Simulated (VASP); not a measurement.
A run of VASP 6.6.1 is set up as follows.

INCAR

```
SYSTEM = CaAlGe
PREC = Accurate
ENCUT = 520
EDIFF = 1E-6
ISMEAR = -1
SIGMA = 0.1
LREAL = .False.
LASPH = .True.
NELM = 100
ALGO = Fast
ISIF = 2
LWAVE = .False.
LCHARG = .False.
GGA = PE
NBANDS = 66
```

The input KPOINTS:

```
Automatic mesh
0
Gamma
  3 4 2
  0.5 0.5 0
```

Contents of POSCAR:

```
CaAlGe
1.0
    7.5812710000     -0.0008170000      0.0074740000
   -0.0004840000      4.4766670000      0.0243080000
    0.0083290000      0.0457050000      8.4547780000
Ca Ge Al
4 4 4
Direct
    0.0440860000      0.2041260000      0.6846870000
    0.4671160000      0.7034200000      0.1565040000
    0.5232970000      0.2556710000      0.8175480000
    0.9864070000      0.7274430000      0.3309150000
    0.2563300000      0.2325620000      0.3834860000
    0.2196260000      0.7406070000      0.8857350000
    0.7070470000      0.7870500000      0.6001040000
    0.3458500000      0.7715990000      0.5607530000
    0.7761720000      0.2452730000      0.1196850000
    0.1127940000      0.2387860000      0.0811810000
    0.6598910000      0.2360290000      0.4089100000
    0.8542570000      0.7312320000      0.9225310000
```

Potentials or basis: VASP PAW PBE potentials, release 64 (Ca_sv, Ge_d, Al).

Command:

```bash
$ cat potpaw_PBE.64/Ca_sv/POTCAR potpaw_PBE.64/Ge_d/POTCAR potpaw_PBE.64/Al/POTCAR > POTCAR
$ mpirun -np 1 vasp_std > vasp.out
```

Estimate the pressure.

-1.9 GPa.

Predict the band gap on the k mesh.

none (metal or under the smearing width).

What does it give for the largest force?

0.913 eV/Å.

Stress tensor (GPa, compression positive):
```
-2.82 -0.44 -0.21
-0.44 -2.83 -0.09
-0.21 -0.09  0.03
```

Caveat: the k mesh is coarse (spacing up to 0.37 Å⁻¹), so the values aren't converged.

The PBE single point behind this (12 atoms in its input) took 11 min on one MPI rank of Intel Xeon 6975P-C (Granite Rapids). The host was shared, so the time is rough.
